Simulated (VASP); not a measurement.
# Mg31CoO32 (a cell with a defect) in VASP: single point with PBE

Aim: the single point of Mg31CoO32 (a cell with a defect) with PBE.

Program: VASP 6.6.1. These are calculated values, not measurements. Logs are shortened: lines on timing, memory, paths and dates and some standing lists are left out, and cuts for length are marked.

**1. The cell of the first run**

The cell holds a defect, 64 atoms: a = 7.960 Å, b = 7.960 Å, c = 7.960 Å, α = 90.00°, β = 90.00°, γ = 90.00°.

**2. Single point, PBE, collinear spin, ferromagnetic start**

Input file INCAR:

```
ALGO = Normal ; EDIFF = 1E-6
ENCUT = 520 ; GGA = PE
GGA_COMPAT = F ; ISIF = 2
ISMEAR = -1 ; ISPIN = 2
LASPH = T ; LCHARG = T
LELF = T ; LMAXMIX = 4
LORBIT = 11 ; LREAL = Auto
LVHAR = T ; LWAVE = F
MAGMOM = 3 0 0 0 0 0 0 0 0 0 0 0 0 0 0 0 0 0 0 0 0 0 0 0 0 0 0 0 0 0 0 0 0 0 0 0 0 0 0 0 0 0 0 0 0 0 0 0 0 0 0 0 0 0 0 0 0 0 0 0 0 0 0 0 ; NBANDS = 174
NELM = 200 ; PREC = Accurate
SIGMA = 0.1
```

Input file KPOINTS:

```
k-points
0
Gamma
  1 1 1
```

Input file POSCAR:

```
Mg31CoO32
1.0
    7.9600000000      0.0000000000      0.0000000000
    0.0000000000      7.9600000000      0.0000000000
    0.0000000000      0.0000000000      7.9600000000
Co Mg O
1 31 32
Direct
    0.0000000000      0.0000000000      0.0000000000
    0.0000000000      0.2500000000      0.2500000000
    0.2500000000      0.0000000000      0.2500000000
    0.2500000000      0.2500000000      0.0000000000
    0.0000000000      0.0000000000      0.5000000000
    0.0000000000      0.2500000000      0.7500000000
    0.2500000000      0.0000000000      0.7500000000
    0.2500000000      0.2500000000      0.5000000000
    0.0000000000      0.5000000000      0.0000000000
    0.0000000000      0.7500000000      0.2500000000
    0.2500000000      0.5000000000      0.2500000000
    0.2500000000      0.7500000000      0.0000000000
    0.0000000000      0.5000000000      0.5000000000
    0.0000000000      0.7500000000      0.7500000000
    0.2500000000      0.5000000000      0.7500000000
    0.2500000000      0.7500000000      0.5000000000
    0.5000000000      0.0000000000      0.0000000000
    0.5000000000      0.2500000000      0.2500000000
    0.7500000000      0.0000000000      0.2500000000
    0.7500000000      0.2500000000      0.0000000000
    0.5000000000      0.0000000000      0.5000000000
    0.5000000000      0.2500000000      0.7500000000
    0.7500000000      0.0000000000      0.7500000000
    0.7500000000      0.2500000000      0.5000000000
    0.5000000000      0.5000000000      0.0000000000
    0.5000000000      0.7500000000      0.2500000000
    0.7500000000      0.5000000000      0.2500000000
    0.7500000000      0.7500000000      0.0000000000
    0.5000000000      0.5000000000      0.5000000000
    0.5000000000      0.7500000000      0.7500000000
    0.7500000000      0.5000000000      0.7500000000
    0.7500000000      0.7500000000      0.5000000000
    0.2500000000      0.2500000000      0.2500000000
    0.2500000000      0.0000000000      0.0000000000
    0.0000000000      0.2500000000      0.0000000000
    0.0000000000      0.0000000000      0.2500000000
    0.2500000000      0.2500000000      0.7500000000
    0.2500000000      0.0000000000      0.5000000000
    0.0000000000      0.2500000000      0.5000000000
    0.0000000000      0.0000000000      0.7500000000
    0.2500000000      0.7500000000      0.2500000000
    0.2500000000      0.5000000000      0.0000000000
    0.0000000000      0.7500000000      0.0000000000
    0.0000000000      0.5000000000      0.2500000000
    0.2500000000      0.7500000000      0.7500000000
    0.2500000000      0.5000000000      0.5000000000
    0.0000000000      0.7500000000      0.5000000000
    0.0000000000      0.5000000000      0.7500000000
    0.7500000000      0.2500000000      0.2500000000
    0.7500000000      0.0000000000      0.0000000000
    0.5000000000      0.2500000000      0.0000000000
    0.5000000000      0.0000000000      0.2500000000
    0.7500000000      0.2500000000      0.7500000000
    0.7500000000      0.0000000000      0.5000000000
    0.5000000000      0.2500000000      0.5000000000
    0.5000000000      0.0000000000      0.7500000000
    0.7500000000      0.7500000000      0.2500000000
    0.7500000000      0.5000000000      0.0000000000
    0.5000000000      0.7500000000      0.0000000000
    0.5000000000      0.5000000000      0.2500000000
    0.7500000000      0.7500000000      0.7500000000
    0.7500000000      0.5000000000      0.5000000000
    0.5000000000      0.7500000000      0.5000000000
    0.5000000000      0.5000000000      0.7500000000
```

Potentials or basis: VASP PAW PBE potentials, release 64 (Co, Mg, O).

The run is started by

```console
$ cat potpaw_PBE.64/Co/POTCAR potpaw_PBE.64/Mg/POTCAR potpaw_PBE.64/O/POTCAR > POTCAR
$ mpirun -np 1 vasp_gam > vasp.out
```

OUTCAR:

```text
EDIFF = 1E-6
   ENCUT = 520
   GGA = PE
   ISIF = 2
   ISMEAR = -1
   ISPIN = 2
   LASPH = T
   LORBIT = 11
   LREAL = Auto
   NELM = 200
   PREC = Accurate

 ion  position               nearest neighbor table
   1  0.000  0.000  0.000-  34 1.99  35 1.99  36 1.99  40 1.99  43 1.99  50 1.99  12 2.81  14 2.81
                            19 2.81  20 2.81  23 2.81  28 2.81   2 2.81   3 2.81   4 2.81   6 2.81
   2  0.000  0.250  0.250-  33 1.99  35 1.99  36 1.99  39 1.99  44 1.99  49 1.99  11 2.81  13 2.81
                            19 2.81  20 2.81  24 2.81  27 2.81   1 2.81   3 2.81   4 2.81   5 2.81
   3  0.250  0.000  0.250-  33 1.99  34 1.99  36 1.99  38 1.99  41 1.99  52 1.99  12 2.81  16 2.81
                            17 2.81  18 2.81  21 2.81  26 2.81   1 2.81   2 2.81   4 2.81   5 2.81
   4  0.250  0.250  0.000-  33 1.99  34 1.99  35 1.99  37 1.99  42 1.99  51 1.99  11 2.81  15 2.81
                            17 2.81  18 2.81  22 2.81  25 2.81   1 2.81   2 2.81   3 2.81   6 2.81
   5  0.000  0.000  0.500-  36 1.99  38 1.99  39 1.99  40 1.99  47 1.99  54 1.99  14 2.81  16 2.81
                            19 2.81  23 2.81  24 2.81  32 2.81   2 2.81   3 2.81   6 2.81   7 2.81
   6  0.000  0.250  0.750-  35 1.99  37 1.99  39 1.99  40 1.99  48 1.99  53 1.99  13 2.81  15 2.81
                            20 2.81  23 2.81  24 2.81  31 2.81   1 2.81   4 2.81   5 2.81   7 2.81
   7  0.250  0.000  0.750-  34 1.99  37 1.99  38 1.99  40 1.99  45 1.99  56 1.99  14 2.81  16 2.81
                            17 2.81  21 2.81  22 2.81  30 2.81   1 2.81   4 2.81   5 2.81   6 2.81
   8  0.250  0.250  0.500-  33 1.99  37 1.99  38 1.99  39 1.99  46 1.99  55 1.99  13 2.81  15 2.81
                            18 2.81  21 2.81  22 2.81  29 2.81   2 2.81   3 2.81   5 2.81   6 2.81
   9  0.000  0.500  0.000-  35 1.99  42 1.99  43 1.99  44 1.99  48 1.99  58 1.99  14 2.81  15 2.81
[... 77 lines left out ...]
  63  0.500  0.750  0.500-  16 1.99  21 1.99  26 1.99  29 1.99  30 1.99  32 1.99
  64  0.500  0.500  0.750-  15 1.99  22 1.99  25 1.99  29 1.99  30 1.99  31 1.99

  LATTYP: Found a simple cubic cell.
 ALAT       =     7.9600000000

  Lattice vectors:

 A1 = (   7.9600000000,   0.0000000000,   0.0000000000)
 A2 = (   0.0000000000,   7.9600000000,   0.0000000000)
 A3 = (   0.0000000000,   0.0000000000,   7.9600000000)

Analysis of symmetry for initial positions (statically):
=====================================================================
 Subroutine PRICEL returns:
 Original cell was already a primitive cell.

 Routine SETGRP: Setting up the symmetry group for a
 simple cubic supercell.

 Subroutine GETGRP returns: Found 48 space group operations
 (whereof 48 operations were pure point group operations)
 out of a pool of 48 trial point group operations.

The static configuration has the point symmetry O_h .

Analysis of symmetry for dynamics (positions and initial velocities):
=====================================================================
 Subroutine PRICEL returns:
 Original cell was already a primitive cell.

[... 273 lines left out ...]
 fundamental gap:      1.3629417912
 Fermi energy:         7.9528985667

 spin component 1

 k-point     1 :       0.0000    0.0000    0.0000
  band No.  band energies     occupation
      1     -13.5581      1.00000
      2     -12.5896      1.00000
      3     -12.5710      1.00000
      4     -12.5710      1.00000
      5     -12.5434      1.00000
      6     -12.5434      1.00000
[... 135 lines left out ...]
    142      14.5729      0.00000
    143      14.6631      0.00000
 Fermi energy:         7.9528985667

 spin component 2

 k-point     1 :       0.0000    0.0000    0.0000
  band No.  band energies     occupation
      1     -13.5521      1.00000
      2     -12.5741      1.00000
      3     -12.5652      1.00000
      4     -12.5652      1.00000
      5     -12.5393      1.00000
      6     -12.5393      1.00000
[... 135 lines left out ...]
    142      14.5998      0.00000
    143      14.6651      0.00000
 [bands above 143 left out]

------------------------ aborting loop because EDIFF is reached ----------------------------------------

  FORCE on cell =-STRESS in cart. coord.  units (eV):
  Direction    XX          YY          ZZ          XY          YZ          ZX
  --------------------------------------------------------------------------------------
  -------------------------------------------------------------------------------------
  Total      138.7087169    138.7087169    138.7087169      0.0000000     -0.0000000      0.0000000
  in kB      440.6310866    440.6310866    440.6310866      0.0000000     -0.0000000      0.0000000
  external PRESSURE =     440.6310866 kB  Pullay stress =       0.0000000 kB

 VOLUME and BASIS-vectors are now :
 -----------------------------------------------------------------------------
  energy-cutoff  :      520.00
  volume of cell :      504.36
      direct lattice vectors                 reciprocal lattice vectors
     7.960000000  0.000000000  0.000000000     0.125628141  0.000000000  0.000000000
     0.000000000  7.960000000  0.000000000     0.000000000  0.125628141  0.000000000
     0.000000000  0.000000000  7.960000000     0.000000000  0.000000000  0.125628141

 POSITION                                       TOTAL-FORCE (eV/Angst)
 -----------------------------------------------------------------------------------
      0.00000      0.00000      0.00000        -0.000000      0.000000      0.000000
      0.00000      1.99000      1.99000        -0.000000     -0.176663     -0.176663
      1.99000      0.00000      1.99000        -0.176663      0.000000     -0.176663
      1.99000      1.99000      0.00000        -0.176663     -0.176663     -0.000000
      0.00000      0.00000      3.98000        -0.000000      0.000000      0.000000
      0.00000      1.99000      5.97000        -0.000000     -0.176663      0.176663
[... 56 lines left out ...]
      3.98000      5.97000      3.98000        -0.000000      0.009082     -0.000000
      3.98000      3.98000      5.97000        -0.000000      0.000000      0.009082
 -----------------------------------------------------------------------------------
    total drift:                                0.000000     -0.000000      0.000000

  FREE ENERGIE OF THE ION-ELECTRON SYSTEM (eV)
  ---------------------------------------------------
  free  energy   TOTEN  =      -368.8860516454 eV

  energy  without entropy=     -368.7466630628  energy(sigma->0) =     -368.81635735

 total charge

# of ion       s       p       d       tot
------------------------------------------
    1        0.366   0.552   7.443   8.361
    2        0.175   0.242   0.121   0.537
    3        0.175   0.242   0.121   0.537
    4        0.175   0.242   0.121   0.537
    5        0.174   0.244   0.118   0.536
    6        0.175   0.242   0.121   0.537
[... 56 lines left out ...]
   63        1.546   3.672   0.000   5.218
   64        1.546   3.672   0.000   5.218
--------------------------------------------------
tot         55.272 125.401  11.167 191.841

 magnetization (x)

# of ion       s       p       d       tot
------------------------------------------
    1        0.002   0.002   0.875   0.878
    2       -0.000  -0.000  -0.000  -0.000
    3       -0.000  -0.000  -0.000  -0.000
    4       -0.000  -0.000  -0.000  -0.000
    5        0.003   0.000   0.001   0.004
    6       -0.000  -0.000  -0.000  -0.000
[... 56 lines left out ...]
   63        0.000   0.000   0.000   0.000
   64        0.000   0.000   0.000   0.000
--------------------------------------------------
tot          0.029   0.081   0.877   0.987
```

Wall time 8.3 min (1 thread of Oxide Virtual Turin-like, shared host); peak memory 0.63 GiB.

What came out:

| Item | Value |
| --- | --- |
| Free energy | -368.8861 eV |
| Pressure | 44.1 GPa |
| Largest force | 0.281 eV/Å |
| Band gap on the k mesh | zero (filled and empty bands touch) |
| Net moment | 1.00 μB per cell |
| Site moments | Co +0.88; Mg -0.00, +0.00 (each value once); O -0.00, +0.01, +0.00 (each value once) μB |
| Valence electrons inside the program's atomic spheres | Co 8.36; Mg 0.54; O 5.22, 5.19 (each value once) |

Forces on the atoms (eV/Å):
```
Co   0.000  0.000  0.000
Mg   0.000 -0.177 -0.177
Mg  -0.177  0.000 -0.177
Mg  -0.177 -0.177  0.000
Mg   0.000  0.000  0.000
Mg   0.000 -0.177  0.177
Mg  -0.177  0.000  0.177
Mg   0.005  0.005  0.000
Mg   0.000  0.000  0.000
Mg   0.000  0.177 -0.177
Mg   0.005  0.000  0.005
Mg  -0.177  0.177  0.000
Mg   0.000  0.000  0.000
Mg   0.000  0.177  0.177
Mg   0.005  0.000 -0.005
Mg   0.005 -0.005  0.000
Mg   0.000  0.000  0.000
Mg   0.000  0.005  0.005
Mg   0.177  0.000 -0.177
Mg   0.177 -0.177  0.000
Mg   0.000  0.000  0.000
Mg   0.000  0.005 -0.005
Mg   0.177  0.000  0.177
Mg  -0.005  0.005  0.000
Mg   0.000  0.000  0.000
Mg   0.000 -0.005  0.005
Mg  -0.005  0.000  0.005
Mg   0.177  0.177  0.000
Mg   0.000  0.000  0.000
Mg   0.000 -0.005 -0.005
Mg  -0.005  0.000 -0.005
Mg  -0.005 -0.005  0.000
O    0.006  0.006  0.006
O    0.281  0.000  0.000
O    0.000  0.281  0.000
O    0.000  0.000  0.281
O    0.006  0.006 -0.006
O   -0.009  0.000  0.000
O    0.000 -0.009  0.000
O    0.000  0.000 -0.281
O    0.006 -0.006  0.006
O   -0.009  0.000  0.000
O    0.000 -0.281  0.000
O    0.000  0.000 -0.009
O    0.006 -0.006 -0.006
O   -0.009  0.000  0.000
O    0.000  0.009  0.000
O    0.000  0.000  0.009
O   -0.006  0.006  0.006
O   -0.281  0.000  0.000
O    0.000 -0.009  0.000
O    0.000  0.000 -0.009
O   -0.006  0.006 -0.006
O    0.009  0.000  0.000
O    0.000 -0.009  0.000
O    0.000  0.000  0.009
O   -0.006 -0.006  0.006
O    0.009  0.000  0.000
O    0.000  0.009  0.000
O    0.000  0.000 -0.009
O   -0.006 -0.006 -0.006
O    0.009  0.000  0.000
O    0.000  0.009  0.000
O    0.000  0.000  0.009
```

Caveat: the k points lie up to 0.79 Å⁻¹ apart; semilocal functionals often make such compounds metallic where correlation or magnetic order opens a gap, which also shifts bond lengths.

The gap in the log of VASP goes by the Fermi energy; the results here count the filled bands.